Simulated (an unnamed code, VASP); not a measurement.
## MoS2 in two plane-wave programs

One calculation is typed for both programs; each brings its own data sets. How far apart do they land? Of the first pair: The structure shown is the start of the unnamed-code relaxation below; VASP solves that cell, so the two are compared at the walk's first step.

Calculated with the unnamed code; plane waves, with VASP 6.6.1 beside it; r2SCAN with D3(BJ).

**1. The starting structure**

The structure is hexagonal, space group P6_3/mmc (No. 194). Conventional cell: a = 3.300 Å, b = 3.300 Å, c = 12.350 Å, α = 90.00°, β = 90.00°, γ = 120.00°. S has 3 Mo at 2.46 Å nearest. Mo has 6 S at 2.46 Å nearest. Farther neighbours and most contacts between anions are not listed.

**2. The unnamed code: relaxation, r2SCAN with D3(BJ)**

The unnamed code runs on its default PAW (the set named soft_2) files.

The two programs are compared at the cell with which this relaxation starts, whose forces are those of its first step.

The input, input.yaml:

```yaml
crystal:
  lattice:
    - [3.3, 0.0, 0.0]
    - [-1.65, 2.8578838325, 0.0]
    - [0.0, 0.0, 12.35]
  atoms:
    - { symbol: S, position: [0.3333333333, 0.6666666667, 0.0] }
    - { symbol: Mo, position: [0.0, 0.0, 0.1263157895] }
    - { symbol: S, position: [0.3333333333, 0.6666666667, 0.2526315789] }
    - { symbol: S, position: [0.0, 0.0, 0.5] }
    - { symbol: Mo, position: [0.3333333333, 0.6666666667, 0.6263157895] }
    - { symbol: S, position: [0.0, 0.0, 0.7526315789] }
kpoints:
  mp_grid: { grid: [8, 8, 2] }
scf:
  occupations: { method: fixed }
  max_iter: 120
hamiltonian:
  xc: r2scan
  dispersion: d3bj
output: {}
relax:
  f_tol: 0.01
  max_steps: 40
  cell: { fix: [a, b, angles] }
```

The run is started by

```bash
dft run input.yaml --threads 4 --pin off --max-ram 10240MiB --backend cpu --events-out ev --progress --plain --runs-dir out
```

Numbers of over 12 decimals in the logs are rounded to 6 here.

Output:

```text
Warning: the engine holds no damping parameters fitted to this dispersion correction and functional, so the run takes those fitted to r2scan beside the three-body term, which d3bj leaves out (hamiltonian.dispersion, under Limitations)
Engine: dft, x86_64-unknown-linux-gnu
Pseudopotentials: kind: paw
Pseudopotential: S, paw, valence charge 6, recommended cutoff 500 eV (meta_gga), S.paw
Pseudopotential: Mo, paw, valence charge 14, recommended cutoff 500 eV (meta_gga), Mo.paw
Functional definition: r2SCAN
  parameter k0 = 0.174
  parameter k1 = 0.065
  parameter a1 = 4.9479
  exchange = r2scan_x(k0 = k0, k1 = k1, a1 = a1)
  correlation = r2scan_c
Crystal: 6 atoms, lattice volume = 116.473 Å³
Basis set: ecut = 500 eV, 2925 PW (Γ), exchange–correlation on 100×100×384 points (64 copies of the dense FFT grid, shifted against one another)
Bands: 32, of which v1, the nominal top of the filled ones, is band 26 counted from 1 (25 counted from 0)
Symmetry: 24 space group operations
Space group: P63/mmc (ITA 194), of the structure as read, at distance tolerance 4.9e-5 Å
k-points: 20 of 128
Non-local potential: S, projectors of the file, l = 0: 2, l = 1: 2, l = 2: 2
Non-local potential: Mo, projectors of the file, l = 0: 3, l = 1: 2, l = 2: 2, l = 3: 1
PAW form: soft (Blöchl's): semilocal exchange-correlation on the pseudo side does not see the compensation charge
PAW frozen core: S, regenerated for the run's functional (the file was generated under x = pbe(κ = 0.804, μ = 0.219515), c = pbe(β = 0.066725))
PAW frozen core: Mo, regenerated for the run's functional (the file was generated under x = pbe(κ = 0.804, μ = 0.219515), c = pbe(β = 0.066725))
PAW one-centre angular grid: S, 302 points (default); XC on 160 Gauss nodes
PAW one-centre angular grid: Mo, 590 points (default); XC on 160 Gauss nodes
Initial density: superposition of atomic densities (neutral atoms: chi_scale 0, normalization atom), corrected by the library's trained network
Initial wavefunctions: pseudopotential atomic-orbital guess
Functional: x = r2scan, c = r2scan; τ floored in thin density (d = 2e-4 eV/Å³)
SCF iter   1: F=—  HF=-13565.042048 eV  |F-HF|=—  |Δ(HF+E_count)|=         —  Δρ=1.06e-2  dr2=2.04e-1  dr2_τ=9.61e-2  ethr=1.77e-3  ⟨swp⟩=5.0  Hψ=2317  notcnv=0  defer=60
preconditioner: auto → Resta (q_TF=auto, 2.385 Å⁻¹)  ε∞=8.0  [insulator: Δε(μ)=0.825 eV  Ē_g=7.789 eV  n_scr=26 (ndim 8)  ℏωp=20.6 eV  f_vac=0.024  ε∞_Penn≈8.0]
SCF iter   2: F=—  HF=-13565.101205 eV  |F-HF|=—  |Δ(HF+E_count)|=   5.92e-2  Δρ=5.10e-3  dr2=1.78e-2  dr2_τ=8.28e-3  ethr=3.93e-4  ⟨swp⟩=2.9  Hψ=1287  notcnv=0  defer=71
SCF iter   3: F=—  HF=-13565.103889 eV  |F-HF|=—  |Δ(HF+E_count)|=   2.68e-3  Δρ=2.94e-3  dr2=6.61e-3  dr2_τ=4.38e-4  ethr=3.43e-5  ⟨swp⟩=2.0  Hψ=880  notcnv=0  defer=78
SCF iter   4: F=—  HF=-13565.106257 eV  |F-HF|=—  |Δ(HF+E_count)|=   2.37e-3  Δρ=7.96e-4  dr2=6.49e-4  dr2_τ=1.98e-5  ethr=1.27e-5  ⟨swp⟩=2.4  Hψ=984  notcnv=0  defer=78
SCF iter   5: F=—  HF=-13565.106425 eV  |F-HF|=—  |Δ(HF+E_count)|=   1.68e-4  Δρ=1.14e-4  dr2=4.97e-5  dr2_τ=9.05e-7  ethr=1.25e-6  ⟨swp⟩=2.0  Hψ=906  notcnv=0  defer=78
SCF iter   6: F=—  HF=-13565.106433 eV  |F-HF|=—  |Δ(HF+E_count)|=   7.44e-6  Δρ=2.09e-5  dr2=8.04e-7  dr2_τ=3.14e-8  ethr=9.56e-8  ⟨swp⟩=2.1  Hψ=909  notcnv=0  defer=32
SCF iter   7: F=-13565.106433 eV  HF=-13565.106433 eV  |F-HF|=1.06e-8  |Δ(HF+E_count)|=   3.84e-7  Δρ=3.47e-6  dr2=1.20e-8  dr2_τ=1.14e-9  ethr=1.92e-10  ⟨swp⟩=5.0  Hψ=2569  notcnv=0
SCF 1 converged in 7 iterations: F = -13565.106433 eV  dr2 = 1.20e-8
  greatest PAW one-centre occupation: 0.996 electrons in one spin orbital (limit 2), on the Mo atom at site 4 (counted from 0), in its partial waves of l = 0
relax step   1: F+E_penalty+E_count = -13565.10643331 eV  Δ(F+E_penalty+E_count) = +0.000e0 eV  max|allowed force component| = 8.191e-1 eV/Å  Δτ_max = 0.0000 Å  P = -10.601 GPa  Ω = 116.473 Å³  fix = [a, b, alpha, beta, gamma]  reactions: a -12.318, b -12.318 GPa  (7 SCF iters, dr2 threshold 1.00e-7 eV, accepted)
[...]
relax step   4: F+E_penalty+E_count = -13565.18358127 eV  Δ(F+E_penalty+E_count) = -5.279e-4 eV  max|allowed force component| = 1.000e-2 eV/Å  Δτ_max = 0.0121 Å  P = -7.026 GPa  Ω = 114.903 Å³  energy of the carried Pulay correction = +3.558e-4 eV  fix = [a, b, alpha, beta, gamma]  reactions: a -10.460, b -10.460 GPa  (7 SCF iters, dr2 threshold 7.83e-8 eV, accepted)
[...]
relax step   5: F+E_penalty+E_count = -13565.18367778 eV  Δ(F+E_penalty+E_count) = -9.651e-5 eV  max|allowed force component| = 7.141e-4 eV/Å  Δτ_max = 0.0016 Å  P = -6.958 GPa  Ω = 114.725 Å³  energy of the carried Pulay correction = +3.963e-4 eV  fix = [a, b, alpha, beta, gamma]  reactions: a -10.437, b -10.437 GPa  (6 SCF iters, dr2 threshold 6.12e-8 eV, accepted)
[...]
relax step   6: F+E_penalty+E_count = -13565.18332258 eV  Δ(F+E_penalty+E_count) = +3.552e-4 eV  max|allowed force component| = 6.846e-4 eV/Å  Δτ_max = 0.0000 Å  P = -6.958 GPa  Ω = 114.725 Å³  fix = [a, b, alpha, beta, gamma]  reactions: a -10.436, b -10.436 GPa  stress off target by 2.43e-3 GPa on what of the cell is left free  SCF on the basis re-selected at this cell (its energy is not comparable with the rows above)  (6 SCF iters)
basis re-selected at this cell: Δ(F+E_penalty+E_count) = +3.552e-4 eV, ΔP = -0.001 GPa vs the last step (what re-selecting the basis moved, of the pressure what is left beyond the Pulay correction that the steps carried, after the strain that the cell walked since its last selection, with what the two solves' SCF thresholds leave and, on support functions, any second-order correction that the steps lacked; it is no measure of the basis error at this ecutwfc). The dense FFT grid was sized anew with the basis: this SCF ran on 25×25×90 points, the steps before it on 25×25×96, so part of this shift can come from that change (see relax.cell in the input reference). [rest of the remark cut]
SCF converged after 6 iterations
Free energy (F): -13565.183323 eV
Harris-Foulkes:  -13565.183323 eV  (|F-HF|=5.46e-12)
Internal energy: -13565.183323 eV  (E = F + TS)
E sigma→0 (E₀):  -13565.183323 eV
Fermi energy:    10.042324 eV
--- Per-component energies (eV) ---
  E_band       = -402.343097
  E_kinetic    = 1301.685140
  E_local      = -3953.982334  (includes V_loc(G=0)·N_el)
  E_nonlocal   = 396.645454
  E_hartree    = 1498.668840
  E_xc         = -722.208580
  E_vxc        = -887.540920  (∫ρ·V_xc dr)
  E_paw        = -8871.256739  (= ΣΔE_a)
  E_vpaw       = -307.776993  (= ΣTr[D̂ρ^β])
  E_aug_tail   = 0.000016  (compensation charges beyond the density's cutoff)
  E_vtau       = 51.288886  (kinetic-family band-sum trace: ∫τ·v_τ [+ j·A + Jᵃ·Aᵃ] dr)
  E_ewald      = -3212.730065
  E_disp       = -1.123580  (pairwise vdW)
  E_core_change = -0.881474  (= ΣΔE_core)
  E_smearing   = -0.000000  (= −TS)
  E_closure    = 0.000000  (closes the sum)
  Σ components = -13565.183323   (vs F -13565.183323, Δ=0.00e0)
--- Forces (eV/Å), atoms counted from 1 ---
  atom   1  S     -0.00000000    -0.00000000    -0.00068460
  atom   2  Mo     0.00000000    -0.00000000     0.00000000
  atom   3  S     -0.00000000    -0.00000000     0.00068460
  atom   4  S     -0.00000000     0.00000000    -0.00068460
  atom   5  Mo     0.00000000     0.00000000     0.00000000
  atom   6  S      0.00000000     0.00000000     0.00068460
  max |Σ_I F_I| component: 4.63e-18 eV/Å
--- Stress (GPa, compression-positive) ---
      -10.436484       0.000000       0.000000
       -0.000000     -10.436484       0.000000
        0.000000       0.000000      -0.002426
  P = ⅓ Tr σ = -6.9585 GPa (-69.585 kbar)
--- Relaxed structure (5 steps of the walk, 5 accepted, 1 SCFs on fresh bases) ---
  F+E_penalty+E_count = -13565.18332258 eV   max|allowed force component| = 6.846e-4 eV/Å   (the final SCF, on the basis selected at the relaxed cell)
  cell:  # Å, volume = 114.7250 Å³
    - [3.300000, 0, 0.0]
    - [-1.650000, 2.857884, 0.0]
    - [0.0, 0.0, 12.164652]
  atoms:
    - { symbol: S, position: [0.333333, 0.666667, 0.00181934] }
    - { symbol: Mo, position: [9.251858539620008e-18, -5.088522196306342e-17, 0.126316] }
    - { symbol: S, position: [0.333333, 0.666667, 0.250812] }
    - { symbol: S, position: [9.251858539620051e-18, -5.0885221963063393e-17, 0.501819] }
    - { symbol: Mo, position: [0.333333, 0.666667, 0.626316] }
    - { symbol: S, position: [9.251858539620054e-18, -5.088522196306339e-17, 0.750812] }
```

Elapsed: 18 s, on 4 threads of AMD EPYC 7R43 (Zen 3), shared host; peak memory 0.77 GiB.

Reading the cycles: dr2 is the Hartree energy of the density residual (eV), the measure of convergence; HF is the Harris–Foulkes estimate of the energy, which meets the free energy F at convergence.

**3. VASP: single point, r2SCAN with D3(BJ), start cell, pair 1**

The same cell, functional and mesh now go to VASP, with its own data sets.

Lines of VASP's logs that name or quote its potential files are left out.

The input, INCAR:

```
SYSTEM = MoS2
PREC = Accurate
ENCUT = 440
EDIFF = 1E-06
NELM = 120
ISMEAR = 0
SIGMA = 0.01
LREAL = .FALSE.
ALGO = Normal
METAGGA = R2SCAN
IVDW = 12
VDW_S6 = 1
VDW_S8 = 0.78981345
VDW_A1 = 0.49484001
VDW_A2 = 5.73083694
LASPH = .TRUE.
NBANDS = 32
LORBIT = 11
LWAVE = .FALSE.
LCHARG = .FALSE.
ISIF = 2
GGA_COMPAT = .FALSE.
EFERMI = MIDGAP
LMIXTAU = .TRUE.
KPAR = 2
```

The input, POSCAR:

```
MoS2
1.0
    3.3000000000      0.0000000000      0.0000000000
   -1.6500000000      2.8578840000      0.0000000000
    0.0000000000      0.0000000000     12.3500000000
S Mo
4 2
Direct
    0.3333333333      0.6666666667      0.0000000000
    0.3333333333      0.6666666667      0.2526315789
    0.0000000000      0.0000000000      0.5000000000
    0.0000000000      0.0000000000      0.7526315789
    0.0000000000      0.0000000000      0.1263157895
    0.3333333333      0.6666666667      0.6263157895
```

The input, KPOINTS:

```
Automatic mesh
0
Gamma
8 8 2
0 0 0
```

Potentials, in the order of the species: S and Mo_sv (PBE family, release 64).

The run is started by

```bash
mpirun -np 2 vasp_std
```

Output:

```text
[banner, memory and clock lines left out]
running    2 mpi-ranks, on    1 nodes
 distrk:  each k-point on    1 cores,    2 groups
 distr:  one band on    1 cores,    1 groups

 POSCAR found type information on POSCAR S Mo
 POSCAR found :  2 types and       6 ions
|                                                                             |
|               ----> ADVICE to this user running VASP <----                  |
|                                                                             |
|     You enforced a specific xc type in the INCAR file but a different       |
|     [... a line on the potential file left out ...]
|     I HOPE YOU KNOW WHAT YOU ARE DOING!                                     |
|                                                                             |

 LDA part: xc-table for (None), standard interpolation
 POSCAR, INCAR and KPOINTS ok, starting setup
 FFT: planning ... GRIDC
 FFT: planning ... GRID_SOFT
 FFT: planning ... GRID
 WAVECAR not read
 entering main loop
       N       E                     dE             d eps       ncg     rms          rms(c)
DAV:   1     0.350215025823E+03    0.35022E+03   -0.27694E+04  1440   0.137E+03
DAV:   2    -0.870173808174E+02   -0.43723E+03   -0.42586E+03  1616   0.369E+02
DAV:   3    -0.109076253556E+03   -0.22059E+02   -0.21891E+02  1656   0.737E+01
DAV:   4    -0.109547372407E+03   -0.47112E+00   -0.46954E+00  1608   0.106E+01
DAV:   5    -0.109558055410E+03   -0.10683E-01   -0.10680E-01  1624   0.156E+00    0.324E+01
DAV:   6    -0.989044381128E+02    0.10654E+02   -0.27102E+01  1424   0.331E+01    0.133E+01
DAV:   7    -0.946668712932E+02    0.42376E+01   -0.82397E+00  1448   0.150E+01    0.594E+00
DAV:   8    -0.919932873298E+02    0.26736E+01   -0.20225E+00  1624   0.826E+00    0.391E+00
DAV:   9    -0.905694543077E+02    0.14238E+01   -0.26177E-01  1552   0.343E+00    0.160E+00
DAV:  10    -0.896912879975E+02    0.87817E+00   -0.34227E-01  1608   0.413E+00    0.568E-01
DAV:  11    -0.895993383472E+02    0.91950E-01   -0.13530E-02  1584   0.661E-01    0.620E-01
DAV:  12    -0.894243358286E+02    0.17500E+00   -0.10180E-02  1496   0.624E-01    0.705E-01
DAV:  13    -0.897270981436E+02   -0.30276E+00   -0.38319E-01  1336   0.360E+00    0.968E-01
DAV:  14    -0.897586102691E+02   -0.31512E-01   -0.19054E-02  1552   0.892E-01    0.103E+00
[...]
DAV:  23    -0.897644685089E+02    0.46119E-04   -0.40086E-05  1392   0.400E-02    0.308E-02
DAV:  24    -0.897644722495E+02   -0.37407E-05   -0.34234E-06  1336   0.101E-02    0.318E-02
DAV:  25    -0.897644631370E+02    0.91126E-05   -0.72288E-06  1440   0.155E-02    0.301E-02
DAV:  26    -0.897644810667E+02   -0.17930E-04   -0.42240E-05  1584   0.348E-02    0.514E-02
DAV:  27    -0.897644766868E+02    0.43799E-05   -0.19535E-05  1536   0.216E-02    0.480E-02
DAV:  28    -0.897644749339E+02    0.17529E-05   -0.18473E-06   976   0.909E-03    0.471E-02
DAV:  29    -0.897644699106E+02    0.50233E-05   -0.10496E-05  1416   0.149E-02    0.273E-02
DAV:  30    -0.897644702689E+02   -0.35828E-06   -0.13170E-06   760   0.686E-03
   1 F= -.90870270E+02 E0= -.90870270E+02  d E =0.000000E+00
```

(Part 1 of 2 ends here.)

[Lines on the potential files, build, host, timing and source positions are cut from VASP's logs without a mark.]

[Logs are printed without paths, hosts, clocks, repeated set-up lines and the standing remarks that a program may print on its own settings, such as how far it seeks lower states.]

[Hosts, paths, dates, database ids (printed as entryN), source tags and the programs' standing remarks are cut or masked in the printed files.]

[VASP runs that did not converge can be left out without a line of their own.]
